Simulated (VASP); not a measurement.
VASP runs on MgI₂ (space group P-3m1) share one base input (PBE0 hybrid, plane waves, VASP's PBE PAW potentials (set 64)) and change the settings named in each case.

KPOINTS:
```
Automatic mesh
0
Gamma
5 5 3
0 0 0
```

**POSCAR**
```
MgI2
4.1948410
  1.0000000000   0.0000000000   0.0000000000
 -0.4999998808   0.8660251962   0.0000000000
  0.0000000000   0.0000000000   1.6935824266
Mg I
1 2
Cartesian
  0.0000000000   0.0000000000   0.0000000000
 -0.0000004205   0.5773504195   0.3964337744
  0.5000005397   0.2886747767   1.2971486522
```

### INCAR
```
ALGO = Normal   ! blocked Davidson
PREC = Accurate
SIGMA = 0.01   ! width (eV)
LHFCALC = .True.
SYSTEM = MgI2
EDIFF = 1E-6
GGA = PE
NELM = 100
LREAL = .False.   ! projection in real space or not
AEXX = 0.25
LASPH = .True.   ! aspherical one-centre terms
LCHARG = .False.
ENCUT = 300
LMAXMIX = 4   ! l cut-off of mixed one-centre charges
ISYM = 3
PRECFOCK = Fast
LWAVE = .False.
ISMEAR = 0
ISIF = 2
HFRCUT = -1
```

POTCAR, in this order: Mg I (PBE.64 set). Program: vasp_std.

```csv
change,E(σ→0) (eV/atom),pressure (GPa),largest force (eV/Å)
base run,-3.2893,-0.33,0.111
"AEXX removed, HFRCUT removed, ISYM removed, LHFCALC removed, PRECFOCK removed",-2.5735,0.43,0.011
"HFRCUT removed, HFSCREEN = 0.2",-3.0746,-0.33,0.116
KPOINTS 2×2×1 Γ-centred mesh,-3.0717,0.93,0.146
KPOINTS 3×3×2 Γ-centred mesh,-3.2573,0.04,0.133
KPOINTS 4×4×2 Γ-centred mesh,-3.2856,-0.30,0.112
KPOINTS 6×6×3 Γ-centred mesh,-3.2901,-0.35,0.110
ENCUT = 180,-3.2942,-0.39,0.105
ENCUT = 270,-3.2888,-0.32,0.111
"KPOINTS 5×5×3 Γ-centred mesh shifted by (0.5, 0.5, 0.5)",-3.2970,-0.62,0.105
EDIFF = 1E-05,-3.2893,-0.34,0.110
```
 Energies of different potentials or functionals have different zeros. Unless said otherwise, spin-orbit coupling is left out, though it shifts the bands of the heavy elements here.

Left out are runs that ran out of time, are held back, or changed the cell or the kind of run, fixed moments of cells without a moment, rows past the twelfth, gaps on odd meshes, pressures of charged cells and columns that move by less than the noise.

The structure comes from a computed database's MgI2 entry; how it stands against other phases isn't given here. The cell was not relaxed at this level, forces remain on its atoms, its lattice was scaled by up to 2.5 %.
